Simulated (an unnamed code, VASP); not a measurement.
# GaHNCl (H-GaN-Cl chair bilayer, like faces together): VASP beside the unnamed code, part 2 of 2

Wanted: the spread between two codes on one cell, functional and k mesh.  The cell is taken from a series of runs on this material, whose earlier steps may have relaxed or scaled it; both programs get it as it stands.

VASP 6.6.1 and the unnamed code.

So far: The structure; the unnamed code: relaxation, PBE with D3(BJ).

## Step 3: VASP: single point, PBE with D3(BJ)

Level of this step: PBE with D3(BJ); plane waves and PAW (Cl, N, Ga_d, H) (VASP).

The same cell, functional, mesh and smearing now go to VASP, with its own data sets and cutoff.

Lines of VASP's logs that name or quote its potential files are left out.

INCAR

```
SYSTEM = GaHNCl
PREC = Accurate
ENCUT = 520
EDIFF = 1E-06
NELM = 120
ISMEAR = -1
SIGMA = 0.05
LREAL = .FALSE.
ALGO = Normal
GGA = PE
IVDW = 12
NBANDS = 34
LORBIT = 11
LWAVE = .FALSE.
LCHARG = .FALSE.
ISIF = 2
LDIPOL = .TRUE.
IDIPOL = 3
DIPOL = 0.5 0.5 0.5
LVHAR = .TRUE.
LASPH = .TRUE.
GGA_COMPAT = .FALSE.
EFERMI = MIDGAP
NELMDL = -8
KPAR = 2
```

POSCAR

```
GaHNCl
1.0
    3.1845000000      0.0000000000      0.0000000000
   -1.5922500000      2.7578580000      0.0000000000
    0.0000000000      0.0000000000     51.2066670000
Cl N Ga H
2 2 2 2
Direct
    0.6666666667      0.3333333333      0.4013149303
    0.0000000000      0.0000000000      0.5986850697
    0.6666666667      0.3333333333      0.4350995936
    0.0000000000      0.0000000000      0.5649004064
    0.3333333333      0.6666666667      0.4476630553
    0.6666666667      0.3333333333      0.5523369252
    0.3333333333      0.6666666667      0.4775419771
    0.6666666667      0.3333333333      0.5224580034
```

KPOINTS

```
Automatic mesh
0
Gamma
12 12 1
0 0 0
```

PAW data sets: Cl, N, Ga_d and H (PBE family, release 64).

Launch:

```sh
> mpirun -np 2 vasp_std
```

Numbers of over 12 decimals in the logs are rounded to 6 here.

Output:

```text
[banner, memory and clock lines left out]
running    2 mpi-ranks, on    1 nodes
 distrk:  each k-point on    1 cores,    2 groups
 distr:  one band on    1 cores,    1 groups

 POSCAR found type information on POSCAR ClN GaH
 POSCAR found :  4 types and       8 ions
 LDA part: xc-table for (Slater+PW92), standard interpolation
|                                                                             |
|           W    W    AA    RRRRR   N    N  II  N    N   GGGG   !!!           |
|           W    W   A  A   R    R  NN   N  II  NN   N  G    G  !!!           |
|           W    W  A    A  R    R  N N  N  II  N N  N  G       !!!           |
|           W WW W  AAAAAA  RRRRR   N  N N  II  N  N N  G  GGG   !            |
|           WW  WW  A    A  R   R   N   NN  II  N   NN  G    G                |
|           W    W  A    A  R    R  N    N  II  N    N   GGGG   !!!           |
|                                                                             |
|     One of the lattice vectors is very long (>50 A), but AMIN is rather     |
|     large. This can spoil convergence since charge sloshing might occur     |
|     along the long lattice vector. If problems with convergence are         |
|     observed, try to decrease AMIN to a smaller value (e.g. 0.01).          |
|     Note: This warning only applies if the self-consistency cycle is        |
|     used.                                                                   |
|                                                                             |

 POSCAR, INCAR and KPOINTS ok, starting setup
 FFT: planning ... GRIDC
 FFT: planning ... GRID_SOFT
 FFT: planning ... GRID
 WAVECAR not read
 entering main loop
       N       E                     dE             d eps       ncg     rms          rms(c)
DAV:   1     0.448459197913E+03    0.44846E+03   -0.21849E+04  1468   0.132E+03
DAV:   2     0.487610113459E+02   -0.39970E+03   -0.38648E+03  1790   0.303E+02
DAV:   3    -0.294052775585E+02   -0.78166E+02   -0.76015E+02  1650   0.136E+02
DAV:   4    -0.348086874846E+02   -0.54034E+01   -0.53600E+01  1982   0.407E+01
DAV:   5    -0.349071481795E+02   -0.98461E-01   -0.98260E-01  1664   0.502E+00
DAV:   6    -0.349114893015E+02   -0.43411E-02   -0.43389E-02  1984   0.103E+00
DAV:   7    -0.349115523087E+02   -0.63007E-04   -0.62998E-04  1678   0.110E-01
DAV:   8    -0.349115538741E+02   -0.15654E-05   -0.15652E-05  1992   0.210E-02    0.204E+01
DAV:   9    -0.316259555320E+02    0.32856E+01   -0.74878E+00  1988   0.303E+01    0.100E+01
DAV:  10    -0.315162656535E+02    0.10969E+00   -0.29973E+00  1496   0.928E+00    0.509E+00
DAV:  11    -0.315266090828E+02   -0.10343E-01   -0.59409E-01  1876   0.525E+00    0.102E+00
DAV:  12    -0.315022317563E+02    0.24377E-01   -0.10788E-01  1690   0.344E+00    0.582E-01
DAV:  13    -0.315023378158E+02   -0.10606E-03   -0.28425E-02  1736   0.104E+00    0.249E-01
DAV:  14    -0.315020870788E+02    0.25074E-03   -0.36742E-03  1664   0.487E-01    0.107E-01
[...]
DAV:  23    -0.315025320215E+02   -0.86639E-05   -0.57624E-07  1168   0.635E-03    0.203E-03
DAV:  24    -0.315025650725E+02   -0.33051E-04   -0.11870E-06  1032   0.548E-03    0.246E-03
DAV:  25    -0.315025773347E+02   -0.12262E-04   -0.35778E-07  1054   0.374E-03    0.770E-04
DAV:  26    -0.315025837105E+02   -0.63758E-05   -0.18864E-07  1054   0.182E-03    0.199E-04
DAV:  27    -0.315025863209E+02   -0.26104E-05   -0.71046E-08  1050   0.108E-03    0.287E-04
DAV:  28    -0.315025875923E+02   -0.12714E-05   -0.19185E-08  1020   0.666E-04    0.876E-05
DAV:  29    -0.315025887908E+02   -0.11985E-05   -0.23089E-08  1008   0.536E-04    0.146E-04
DAV:  30    -0.315025890472E+02   -0.25635E-06   -0.43468E-09  1008   0.329E-04
   1 F= -.32624059E+02 E0= -.32624059E+02  d E =-.681594E-08
```

Parts of OUTCAR (step 3):

```text
ion  position               nearest neighbor table
   1  0.667  0.333  0.401-   3 1.73
   2  0.000  0.000  0.599-   4 1.73
   3  0.667  0.333  0.435-   1 1.73   5 1.95   5 1.95   5 1.95
   4  0.000  0.000  0.565-   2 1.73   6 1.95   6 1.95   6 1.95
   5  0.333  0.667  0.448-   7 1.53   3 1.95   3 1.95   3 1.95
   6  0.667  0.333  0.552-   8 1.53   4 1.95   4 1.95   4 1.95
   7  0.333  0.667  0.478-   5 1.53
   8  0.667  0.333  0.522-   6 1.53

  LATTYP: Found a hexagonal cell.
 ALAT       =     3.1845000000
 C/A-ratio  =    16.0799707960

 Subroutine GETGRP returns: Found  6 space group operations
 (whereof  6 operations were pure point group operations)

The static configuration has the point symmetry C_3v.

 Found     19 irreducible k-points:

   k-points           NKPTS =     19   k-points in BZ     NKDIM =     19   number of bands    NBANDS=     34

   dimension x,y,z NGX =    24 NGY =   24 NGZ =  384
   dimension x,y,z NGXF=    48 NGYF=   48 NGZF=  768

   ENCUT  =  520.0 eV  38.22 Ry    6.18 a.u.   5.92  5.92 95.21*2*pi/ulx,y,z

   NELECT =      52.0000    total number of electrons

 k-points in reciprocal lattice and weights: Automatic mesh
   0.00000000  0.00000000  0.00000000       0.007
   0.08333333 -0.00000000  0.00000000       0.042
   0.16666667 -0.00000000  0.00000000       0.042
   0.25000000 -0.00000000  0.00000000       0.042
   0.33333333 -0.00000000  0.00000000       0.042
   0.41666667 -0.00000000  0.00000000       0.042
   0.50000000 -0.00000000  0.00000000       0.021
   0.08333333  0.08333333  0.00000000       0.042
   0.16666667  0.08333333  0.00000000       0.083
[...]
0.33333333  0.25000000  0.00000000       0.083
   0.33333333  0.33333333  0.00000000       0.014

 dipolmoment           0.000000      0.000000      0.000119 electrons x Angstroem

 average (electrostatic) potential at core
       1 -99.0086       2 -99.0061       3 -72.6337       4 -72.6315       5 -72.7710
       6 -72.7688       7 -38.4644       8 -38.4624

 E-fermi :  -2.1008

 k-point     1 :       0.0000    0.0000    0.0000
  band No.  band energies     occupation
    ...
     22      -6.2179      2.00000
     23      -2.9540      2.00000
     24      -2.9540      2.00000
     25      -2.9517      2.00000
     26      -2.9517      2.00000
     27      -1.3437      0.00000
     28      -0.9222      0.00000
     29       0.2517      0.00000
     30       0.2539      0.00000
     31       1.9116      0.00000
    ...

 k-point     2 :       0.0833   -0.0000    0.0000
  band No.  band energies     occupation
    ...
     22      -6.1683      2.00000
     23      -3.2605      2.00000
     24      -3.2395      2.00000
     25      -3.0268      2.00000
     26      -3.0245      2.00000
     27      -1.1077      0.00000
     28      -0.7123      0.00000
     29       0.4735      0.00000
     30       0.4881      0.00000
     31       2.0475      0.00000
    ...

 k-point     3 :       0.1667   -0.0000    0.0000
  band No.  band energies     occupation
    ...
     22      -6.1348      2.00000
     23      -3.9897      2.00000
     24      -3.9165      2.00000
     25      -3.2180      2.00000
     26      -3.2157      2.00000
     27      -0.6950      0.00000
     28      -0.4086      0.00000
     29       1.0528      0.00000
     30       1.1567      0.00000
     31       2.4517      0.00000
    ...

 Edisp (eV)   -1.12147

  Total       5.68782     5.68782     7.00887     0.00000    -0.00000     0.00000
  in kB      20.26359    20.26359    24.97001     0.00000    -0.00000     0.00000
  external pressure =       21.83 kB  Pullay stress =        0.00 kB

  energy-cutoff  :      520.00
  volume of cell :      449.72
      direct lattice vectors                 reciprocal lattice vectors
     3.184500000  0.000000000  0.000000000     0.314021039  0.181300125  0.000000000
    -1.592250000  2.757858000  0.000000000     0.000000000  0.362600250  0.000000000
     0.000000000  0.000000000 51.206667000     0.000000000  0.000000000  0.019528707

 POSITION                                       TOTAL-FORCE (eV/Angst)
 -----------------------------------------------------------------------------------
      1.59225      0.91929     20.55000        -0.000000     -0.000000     -1.305176
      0.00000      0.00000     30.65667        -0.000000     -0.000000      1.306054
      1.59225      0.91929     22.28000        -0.000000      0.000000      0.010642
      0.00000      0.00000     28.92667         0.000000     -0.000000     -0.011614
     -0.00000      1.83857     22.92333         0.000000     -0.000000      0.956482
      1.59225      0.91929     28.28333        -0.000000      0.000000     -0.956630
     -0.00000      1.83857     24.45333        -0.000000     -0.000000      0.392860
      1.59225      0.91929     26.75333        -0.000000     -0.000000     -0.392618
 -----------------------------------------------------------------------------------
    total drift:                                0.000002     -0.000001      0.000014

  FREE ENERGIE OF THE ION-ELECTRON SYSTEM (eV)
  ---------------------------------------------------
  free  energy   TOTEN  =       -32.6240587429 eV

  energy  without entropy=      -32.6240587360  energy(sigma->0) =      -32.62405874

 vacuum level on the upper side and lower side of the slab         1.961         1.958

 total charge
# of ion       s       p       d       tot
------------------------------------------
    1        1.614   3.477   0.000   5.091
    2        1.614   3.477   0.000   5.091
    3        1.236   2.495   0.000   3.732
    4        1.236   2.495   0.000   3.732
    5        0.834   0.952  10.132  11.918
    6        0.834   0.952  10.132  11.918
    7        0.545   0.011   0.000   0.556
    8        0.545   0.011   0.000   0.556
--------------------------------------------------
tot          8.461  13.870  20.264  42.595

[... 3 further parts left out ...]
```

The gap is read on the k-mesh alone, so it is an upper bound where the band edges lie off the mesh.

## Step 4: Differences

Known differences besides the PAW data sets themselves: the unnamed code cuts the interaction across the vacuum, VASP repeats the sheet with a dipole correction; the cutoff is 420 eV in the unnamed code and 520 eV in VASP. Total energies have different zeros and are not compared.

Forces (eV/Å; atoms numbered as in POSCAR):

| atom | unnamed code x, y, z | VASP x, y, z |
| --- | --- | --- |
| Cl1 | 0.000, 0.000, -1.437 | 0.000, 0.000, -1.305 |
| Cl2 | 0.000, 0.000, 1.438 | 0.000, 0.000, 1.306 |
| N3 | 0.000, 0.000, 0.175 | 0.000, 0.000, 0.011 |
| N4 | 0.000, 0.000, -0.176 | 0.000, 0.000, -0.012 |
| Ga5 | 0.000, 0.000, 0.890 | 0.000, 0.000, 0.956 |
| Ga6 | 0.000, 0.000, -0.890 | 0.000, 0.000, -0.957 |
| H7 | 0.000, 0.000, 0.428 | 0.000, 0.000, 0.393 |
| H8 | 0.000, 0.000, -0.428 | 0.000, 0.000, -0.393 |

The forces differ by 65 meV/Å r.m.s., which is 13.4 % of the r.m.s. force of 0.48 eV/Å (both taken over all components).

## Step 5: Outcome

```
r.m.s. force difference (single point, PBE with D3(BJ)) : 13 % of the r.m.s. force
```

What this shows: The r.m.s. force difference is 13 % of the r.m.s. force (single point, PBE with D3(BJ)), beyond the 3 % picked in this series as the mark of a large difference. No further run finished for the single point, PBE with D3(BJ) pair, so its cause stays open. 1 further run on this material is not shown. How closely two codes agree says nothing of how well the functional describes the real material.

[Lines on the potential files, build, host, timing and source positions are cut from VASP's logs without a mark.]

[Logs are printed without paths, hosts, clocks, repeated set-up lines and the standing remarks that a program may print on its own settings, such as how far it seeks lower states.]

[Hosts, paths, dates, database ids (printed as entryN), source tags and the programs' standing remarks are cut or masked in the printed files.]
